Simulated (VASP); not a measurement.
OSZICAR of a VASP run on ZrSe2 (1T layered):

OSZICAR:
```
       N       E                     dE             d eps       ncg     rms          rms(c)
DAV:   1     0.131352312916E+03    0.13135E+03   -0.93212E+03  1088   0.559E+02
DAV:   2    -0.142087892900E+02   -0.14556E+03   -0.13950E+03  1312   0.167E+02
DAV:   3    -0.211411490069E+02   -0.69324E+01   -0.68520E+01  1632   0.322E+01
DAV:   4    -0.213394977954E+02   -0.19835E+00   -0.19812E+00  1464   0.435E+00
DAV:   5    -0.213409783417E+02   -0.14805E-02   -0.14805E-02  1456   0.371E-01    0.124E+01
DAV:   6    -0.196121145317E+02    0.17289E+01   -0.38811E+00  1208   0.744E+00    0.480E+00
DAV:   7    -0.195497124713E+02    0.62402E-01   -0.23525E-01  1296   0.207E+00    0.255E+00
DAV:   8    -0.195453365302E+02    0.43759E-02   -0.48108E-02  1392   0.106E+00    0.466E-01
DAV:   9    -0.195461632267E+02   -0.82670E-03   -0.71273E-03  1288   0.392E-01    0.218E-01
DAV:  10    -0.195464689028E+02   -0.30568E-03   -0.76501E-04  1336   0.133E-01    0.869E-02
DAV:  11    -0.195464486090E+02    0.20294E-04   -0.77288E-05  1264   0.320E-02    0.253E-02
DAV:  12    -0.195464643923E+02   -0.15783E-04   -0.19850E-05  1264   0.164E-02    0.778E-03
DAV:  13    -0.195464651604E+02   -0.76810E-06   -0.17668E-06  1336   0.402E-03
   1 F= -.19546465E+02 E0= -.19546465E+02  d E =-.127065E-09
```

**Question.** Which electronic solver shows in the log?

**Answer.** It is blocked Davidson (ALGO = Normal, or the opening steps of other solvers). The INCAR had ALGO = Normal.

**Question.** Can the final energy be trusted as converged?

**Answer.** The calculation finished and met its thresholds. It stopped with EDIFF = 1E-6, NELM = 100 (PBE GGA, plane waves, VASP's PBE PAW potentials (set 64)).

The compound is ZrSe2 in the 1T layered structure. The cell was not relaxed at this level. The run is one of a series of settings (NBANDS = 32 against the base run), some of them coarse on purpose.
